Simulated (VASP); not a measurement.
These are r2SCAN meta-GGA, VASP's PBE PAW potentials (set 64) (plane waves; VASP 6.6.1) values and carry that method's errors.

VASP ran on this input.

**INCAR**
```
SYSTEM = CsSnI3
PREC = Accurate; ENCUT = 520; LREAL = F
LASPH = T
EDIFF = 1E-6; NELM = 100; ALGO = Normal
LMAXMIX = 4; LMIXTAU = T
ISMEAR = 0; SIGMA = 0.05
METAGGA = R2SCAN
IBRION = 2; NSW = 60; ISIF = 3
EDIFFG = -0.02
LWAVE = F; LCHARG = F
```

File POSCAR:
```
CsSnI3
1
    6.2418658196    -0.0000000000     0.0000000000
   -0.0000000000     6.2418658196     0.0000000000
   -0.0000000000    -0.0000000000     6.2418658196
Cs Sn I
1 1 3
Direct
  0.0000000000   0.0000000000   0.0000000000
  0.5000000000   0.5000000000   0.5000000000
  0.5000000000   0.0000000000   0.5000000000
  0.0000000000   0.5000000000   0.5000000000
  0.5000000000   0.5000000000   0.0000000000
```

### KPOINTS
```
Automatic mesh
0
Gamma
3 3 3
0 0 0
```

POTCAR, in this order: Cs_sv Sn_d I (PBE.64 set). Program: vasp_std.

What VASP printed:

### OSZICAR
```
       N       E                     dE             d eps       ncg     rms          rms(c)
DAV:   1     0.237375712437E+03    0.23738E+03   -0.18679E+04   208   0.156E+03
DAV:   2    -0.929796524064E+02   -0.33036E+03   -0.32400E+03   250   0.318E+02
DAV:   3    -0.134836588399E+03   -0.41857E+02   -0.39708E+02   250   0.124E+02
DAV:   4    -0.136589157291E+03   -0.17526E+01   -0.17510E+01   246   0.281E+01
DAV:   5    -0.136640757647E+03   -0.51600E-01   -0.51593E-01   302   0.500E+00    0.481E+00
DAV:   6    -0.132573292692E+03    0.40675E+01   -0.13036E+00   228   0.119E+01    0.396E+00
DAV:   7    -0.127241097520E+03    0.53322E+01   -0.16933E+00   218   0.711E+00    0.136E+00
DAV:   8    -0.128231644262E+03   -0.99055E+00   -0.49649E-01   230   0.414E+00    0.413E-01
DAV:   9    -0.128823586972E+03   -0.59194E+00   -0.24781E-01   216   0.316E+00    0.525E-01
DAV:  10    -0.128933800970E+03   -0.11021E+00   -0.25183E-01   210   0.466E+00    0.416E-01
DAV:  11    -0.128772289963E+03    0.16151E+00   -0.13269E-01   212   0.334E+00    0.182E-01
DAV:  12    -0.128848786321E+03   -0.76496E-01   -0.10587E-01   210   0.274E+00    0.262E-01
DAV:  13    -0.128842399080E+03    0.63872E-02   -0.84083E-03   216   0.770E-01    0.127E-01
DAV:  14    -0.128880454673E+03   -0.38056E-01   -0.14761E-02   214   0.106E+00    0.534E-02
DAV:  15    -0.128883166454E+03   -0.27118E-02   -0.37819E-03   220   0.557E-01    0.380E-02
DAV:  16    -0.128879943738E+03    0.32227E-02   -0.35651E-03   212   0.540E-01    0.759E-02
DAV:  17    -0.128883210385E+03   -0.32666E-02   -0.16293E-03   212   0.380E-01    0.413E-02
DAV:  18    -0.128883536920E+03   -0.32654E-03   -0.43133E-04   264   0.173E-01    0.319E-02
DAV:  19    -0.128883529510E+03    0.74102E-05   -0.30593E-05   240   0.369E-02    0.383E-02
DAV:  20    -0.128883484677E+03    0.44832E-04   -0.10427E-05   216   0.293E-02    0.443E-02
DAV:  21    -0.128883500877E+03   -0.16200E-04   -0.59931E-05   218   0.716E-02    0.963E-03
DAV:  22    -0.128883542463E+03   -0.41586E-04   -0.93173E-05   216   0.786E-02    0.124E-02
DAV:  23    -0.128883552022E+03   -0.95588E-05   -0.69497E-06   214   0.245E-02    0.107E-02
DAV:  24    -0.128883551825E+03    0.19677E-06   -0.20952E-06   208   0.139E-02
   1 F= -.12888355E+03 E0= -.12888355E+03  d E =-.128884E+03
       N       E                     dE             d eps       ncg     rms          rms(c)
DAV:   1    -0.129020192789E+03   -0.13664E+00   -0.30613E+00   242   0.155E+01    0.215E+00
DAV:   2    -0.128922160402E+03    0.98032E-01   -0.17330E-01   230   0.401E+00    0.891E-01
DAV:   3    -0.128893346126E+03    0.28814E-01   -0.88797E-02   266   0.252E+00    0.401E-01
DAV:   4    -0.128894037942E+03   -0.69182E-03   -0.96785E-03   212   0.738E-01    0.224E-01
DAV:   5    -0.128891878032E+03    0.21599E-02   -0.97097E-03   212   0.759E-01    0.127E-01
DAV:   6    -0.128894769114E+03   -0.28911E-02   -0.48882E-03   212   0.547E-01    0.388E-02
DAV:   7    -0.128894869851E+03   -0.10074E-03   -0.33766E-04   212   0.154E-01    0.113E-02
DAV:   8    -0.128894924789E+03   -0.54937E-04   -0.94693E-05   216   0.835E-02    0.993E-03
DAV:   9    -0.128894934106E+03   -0.93169E-05   -0.10204E-05   216   0.258E-02    0.339E-03
DAV:  10    -0.128894933869E+03    0.23704E-06   -0.77421E-06   200   0.236E-02
   2 F= -.12889493E+03 E0= -.12889493E+03  d E =-.113820E-01
       N       E                     dE             d eps       ncg     rms          rms(c)
DAV:   1    -0.128907322475E+03   -0.12388E-01   -0.28657E-01   244   0.485E+00    0.650E-01
DAV:   2    -0.128898318079E+03    0.90044E-02   -0.15922E-02   230   0.122E+00    0.271E-01
DAV:   3    -0.128895596377E+03    0.27217E-02   -0.82956E-03   266   0.776E-01    0.118E-01
DAV:   4    -0.128895738047E+03   -0.14167E-03   -0.88906E-04   214   0.225E-01    0.678E-02
DAV:   5    -0.128895471130E+03    0.26692E-03   -0.87900E-04   212   0.228E-01    0.389E-02
DAV:   6    -0.128895805074E+03   -0.33394E-03   -0.46968E-04   212   0.168E-01    0.118E-02
DAV:   7    -0.128895814390E+03   -0.93152E-05   -0.28718E-05   210   0.450E-02    0.369E-03
DAV:   8    -0.128895818276E+03   -0.38864E-05   -0.91857E-06   216   0.265E-02    0.327E-03
DAV:   9    -0.128895819254E+03   -0.97756E-06   -0.13595E-06   140   0.987E-03
   3 F= -.12889582E+03 E0= -.12889582E+03  d E =-.122674E-01
```

OUTCAR:
```
------------------------ aborting loop because EDIFF is reached ----------------------------------------
  FORCE on cell =-STRESS in cart. coord.  units (eV):
  Direction    XX          YY          ZZ          XY          YZ          ZX
  --------------------------------------------------------------------------------------
  Total       -0.0437213     -0.0437213     -0.0437213     -0.0000000     -0.0000000      0.0000000
  in kB       -0.2966360     -0.2966360     -0.2966360     -0.0000000     -0.0000000      0.0000000
  external PRESSURE =      -0.2966360 kB  Pullay stress =       0.0000000 kB
  volume of cell :      236.15
      direct lattice vectors                 reciprocal lattice vectors
     6.181018969 -0.000000000 -0.000000000     0.161785622  0.000000000 -0.000000000
    -0.000000000  6.181018969 -0.000000000     0.000000000  0.161785622  0.000000000
     0.000000000 -0.000000000  6.181018969     0.000000000  0.000000000  0.161785622
 POSITION                                       TOTAL-FORCE (eV/Angst)
 -----------------------------------------------------------------------------------
      0.00000      0.00000      0.00000        -0.000000      0.000000      0.000000
      3.09051      3.09051      3.09051         0.000000     -0.000000      0.000000
      3.09051     -0.00000      3.09051        -0.000000      0.000000      0.000000
      0.00000      3.09051      3.09051        -0.000000      0.000000     -0.000000
      3.09051      3.09051     -0.00000        -0.000000      0.000000      0.000000
 -----------------------------------------------------------------------------------
    total drift:                                0.000000     -0.000000     -0.000000
  FREE ENERGIE OF THE ION-ELECTRON SYSTEM (eV)
  ---------------------------------------------------
  free  energy   TOTEN  =      -128.8958192536 eV

  energy  without entropy=     -128.8958192536  energy(sigma->0) =     -128.89581925

 reached required accuracy - stopping structural energy minimisation
```
(Selected blocks of OUTCAR.)

### CONTCAR
```
CsSnI3
   1.00000000000000
     6.1810189687719941   -0.0000000000000000   -0.0000000000000000
    -0.0000000000000000    6.1810189687719941   -0.0000000000000000
     0.0000000000000000   -0.0000000000000000    6.1810189687719941
  Cs              Sn              I
     1     1     3
Direct
     0.0000000000000000    0.0000000000000000    0.0000000000000000
     0.5000000000000000    0.5000000000000000    0.5000000000000000
     0.5000000000000000    0.0000000000000000    0.5000000000000000
     0.0000000000000000    0.5000000000000000    0.5000000000000000
     0.5000000000000000    0.5000000000000000    0.0000000000000000
```

Energy and stress use the plane-wave basis of the starting cell.

The compound is CsSnI3 in the cubic perovskite structure, the ideal cubic form; the compound distorts at low or room temperature. This run relaxes it. Symmetry was kept, so distortions that lower it aren't found. The start is the result of an earlier pass.
